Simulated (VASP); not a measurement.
Calculation: PBEsol GGA, VASP's PBE PAW potentials (set 64) (plane waves; VASP).

VASP input:

KPOINTS:
```
K-points
0
gamma
 6 6 6
0 0 0
```

**INCAR**
```
ALGO  =  Normal
EDIFF  =  1E-6
EDIFFG  =  -0.01
ENCUT  =  400
GGA  =  PS
IBRION  =  2
ISIF  =  3
ISMEAR  =  1
LASPH  =  T
LCHARG  =  F
LMAXMIX  =  4
LREAL  =  F
LWAVE  =  F
NELM  =  100
NSW  =  60
PREC  =  Accurate
SIGMA  =  0.1
SYSTEM  =  Ga4AsSb3
```

File POSCAR:
```
Ga4AsSb3
1.0
  6.0021958198   0.0000000000   0.0000000000
  0.0000000000   6.0021958198   0.0000000000
  0.0000000000   0.0000000000   6.0021958198
Ga Sb As
4 3 1
direct
  0.0090162353   0.9909837647   0.9909837647
  0.4909837647   0.5090162353   0.9909837647
  0.4909837647   0.9909837647   0.5090162353
  0.0090162353   0.5090162353   0.5090162353
  0.2500000000   0.2500000000   0.2500000000
  0.7500000000   0.7500000000   0.2500000000
  0.7500000000   0.2500000000   0.7500000000
  0.2500000000   0.7500000000   0.7500000000
```

POTCAR, in this order: Ga_d Sb As (PBE.64 set). Program: vasp_std.

What VASP printed:

**OSZICAR**
```
       N       E                     dE             d eps       ncg     rms          rms(c)
DAV:   1     0.529821929767E+03    0.52982E+03   -0.28128E+04  1739   0.186E+03
DAV:   2     0.453457927520E+02   -0.48448E+03   -0.47403E+03  1872   0.475E+02
DAV:   3    -0.295063706177E+02   -0.74852E+02   -0.73201E+02  1990   0.149E+02
DAV:   4    -0.337350662836E+02   -0.42287E+01   -0.41973E+01  2087   0.359E+01
DAV:   5    -0.338563408615E+02   -0.12127E+00   -0.12087E+00  2234   0.597E+00    0.626E+00
DAV:   6    -0.334833995673E+02    0.37294E+00   -0.62968E-01  2371   0.873E+00    0.375E+00
DAV:   7    -0.333791434882E+02    0.10426E+00   -0.35008E-01  1944   0.304E+00    0.747E-01
DAV:   8    -0.333781314505E+02    0.10120E-02   -0.62777E-02  2139   0.241E+00    0.160E-01
DAV:   9    -0.333791877913E+02   -0.10563E-02   -0.79035E-03  2279   0.689E-01    0.728E-02
DAV:  10    -0.333793361509E+02   -0.14836E-03   -0.54213E-04  2272   0.159E-01    0.414E-02
DAV:  11    -0.333794695700E+02   -0.13342E-03   -0.20167E-04  1912   0.516E-02    0.123E-02
DAV:  12    -0.333794707309E+02   -0.11609E-05   -0.22371E-05  2032   0.302E-02    0.717E-03
DAV:  13    -0.333794726376E+02   -0.19067E-05   -0.78532E-06  1568   0.105E-02    0.249E-03
DAV:  14    -0.333794729573E+02   -0.31971E-06   -0.65899E-07  1069   0.463E-03
   1 F= -.33379473E+02 E0= -.33379569E+02  d E =-.333795E+02
       N       E                     dE             d eps       ncg     rms          rms(c)
DAV:   1    -0.333818323540E+02   -0.23597E-02   -0.35255E-02  2116   0.207E+00    0.283E-01
DAV:   2    -0.333800486403E+02    0.17837E-02   -0.51858E-03  2040   0.872E-01    0.129E-01
DAV:   3    -0.333795834845E+02    0.46516E-03   -0.73674E-04  2168   0.271E-01    0.279E-02
DAV:   4    -0.333795397024E+02    0.43782E-04   -0.15952E-04  2048   0.117E-01    0.997E-03
DAV:   5    -0.333795384233E+02    0.12791E-05   -0.10169E-05  2350   0.267E-02    0.543E-03
DAV:   6    -0.333795382444E+02    0.17888E-06   -0.29651E-06  1257   0.153E-02
   2 F= -.33379538E+02 E0= -.33379630E+02  d E =-.652871E-04
```

OUTCAR:
```
------------------------ aborting loop because EDIFF is reached ----------------------------------------
  FORCE on cell =-STRESS in cart. coord.  units (eV):
  Direction    XX          YY          ZZ          XY          YZ          ZX
  --------------------------------------------------------------------------------------
  Total        0.0231688      0.0231688      0.0231688     -0.0000000      0.0000000     -0.0000000
  in kB        0.1720059      0.1720059      0.1720059     -0.0000000      0.0000000     -0.0000000
  external PRESSURE =       0.1720059 kB  Pullay stress =       0.0000000 kB
  volume of cell :      215.81
      direct lattice vectors                 reciprocal lattice vectors
     5.998236642  0.000000000 -0.000000000     0.166715663 -0.000000000  0.000000000
     0.000000000  5.998236642  0.000000000    -0.000000000  0.166715663 -0.000000000
    -0.000000000  0.000000000  5.998236642     0.000000000 -0.000000000  0.166715663
 POSITION                                       TOTAL-FORCE (eV/Angst)
 -----------------------------------------------------------------------------------
      0.05393      5.94431      5.94431        -0.000421      0.000421      0.000421
      2.94519      3.05305      5.94431         0.000421     -0.000421      0.000421
      2.94519      5.94431      3.05305         0.000421      0.000421     -0.000421
      0.05393      3.05305      3.05305        -0.000421     -0.000421     -0.000421
      1.49956      1.49956      1.49956         0.000000     -0.000000      0.000000
      4.49868      4.49868      1.49956         0.000000     -0.000000     -0.000000
      4.49868      1.49956      4.49868         0.000000     -0.000000      0.000000
      1.49956      4.49868      4.49868         0.000000     -0.000000      0.000000
 -----------------------------------------------------------------------------------
    total drift:                               -0.000000     -0.000000     -0.000000
  FREE ENERGIE OF THE ION-ELECTRON SYSTEM (eV)
  ---------------------------------------------------
  free  energy   TOTEN  =       -33.3795382444 eV

  energy  without entropy=      -33.3798136272  energy(sigma->0) =      -33.37963004

 reached required accuracy - stopping structural energy minimisation
```
(Selected blocks of OUTCAR.)

CONTCAR:
```
Ga4AsSb3
   1.00000000000000
     5.9982366416429294    0.0000000000000000   -0.0000000000000000
     0.0000000000000000    5.9982366416429294    0.0000000000000000
    -0.0000000000000000    0.0000000000000000    5.9982366416429294
  Ga              Sb              As
     4     3     1
Direct
     0.0089905141320056    0.9910094858679943    0.9910094858679943
     0.4910094858679944    0.5089905141320057    0.9910094858679943
     0.4910094858679944    0.9910094858679943    0.5089905141320057
     0.0089905141320056    0.5089905141320057    0.5089905141320057
     0.2500000000000000    0.2500000000000000    0.2500000000000000
     0.7500000000000000    0.7500000000000000    0.2500000000000000
     0.7500000000000000    0.2500000000000000    0.7500000000000000
     0.2500000000000000    0.7500000000000000    0.7500000000000000
```

**OUTCAR**
```
 val. band max:        4.5194460393   @ k =   0.0000   0.0000   0.0000

 cond. band min:       4.6165609916   @ k =   0.0000   0.0000   0.0000


 Fermi energy:         4.5864981550

 k-point     1 :       0.0000    0.0000    0.0000
  band No.  band energies     occupation
      1     -10.4559      2.00000
      2     -10.4276      2.00000
      3     -10.4276      2.00000
      4     -10.3760      2.00000
      5     -10.3760      2.00000
      6     -10.3760      2.00000
      7     -10.3490      2.00000
      8     -10.3490      2.00000
      9     -10.3490      2.00000
     10     -10.3438      2.00000
     11     -10.3438      2.00000
     12     -10.3438      2.00000
     13     -10.3340      2.00000
     14     -10.3340      2.00000
     15     -10.3340      2.00000
     16     -10.3197      2.00000
     17     -10.3197      2.00000
     18     -10.3136      2.00000
     19     -10.3136      2.00000
     20     -10.3136      2.00000
     21      -7.3923      2.00000
     22      -5.4655      2.00000
     23      -4.3594      2.00000
     24      -4.3594      2.00000
     25      -2.2714      2.00000
     26      -2.2714      2.00000
     27      -2.2714      2.00000
     28       1.8244      2.00000
     29       1.8244      2.00000
     30       1.8244      2.00000
     31       2.0610      2.00000
     32       2.0610      2.00000
     33       2.0610      2.00000
     34       4.5194      1.89832
     35       4.6166      0.51577
     36       4.6166      0.51577
     37       4.6166      0.51577
     38       5.5626     -0.00000
     39       5.5626     -0.00000
     40       5.5626     -0.00000
     41       5.7267     -0.00000
     42       5.7267     -0.00000
     43       6.0508     -0.00000

 k-point     2 :       0.1667    0.0000    0.0000
  band No.  band energies     occupation
      1     -10.4541      2.00000
      2     -10.4254      2.00000
      3     -10.4249      2.00000
      4     -10.3803      2.00000
      5     -10.3742      2.00000
...
```

Unless said otherwise, spin-orbit coupling is left out, though it shifts the bands of the heavy elements here.

The printed band edges don't bound a gap. At Γ the threefold level at 4.6166 eV is the top of the valence bands and is only partly filled, and the single level at 4.5194 eV, which should be the conduction band's edge, lies below it. PBEsol thus closes the gap and inverts the bands, though GaAs and GaSb are both semiconductors: semilocal functionals put gaps too low.

The structure was generated: Ga4AsSb3 was put into an ordered model structure (P-43m), which need not be its known phase. This run relaxes it. Symmetry was kept, so distortions that lower it aren't found. The start is the result of an earlier pass.
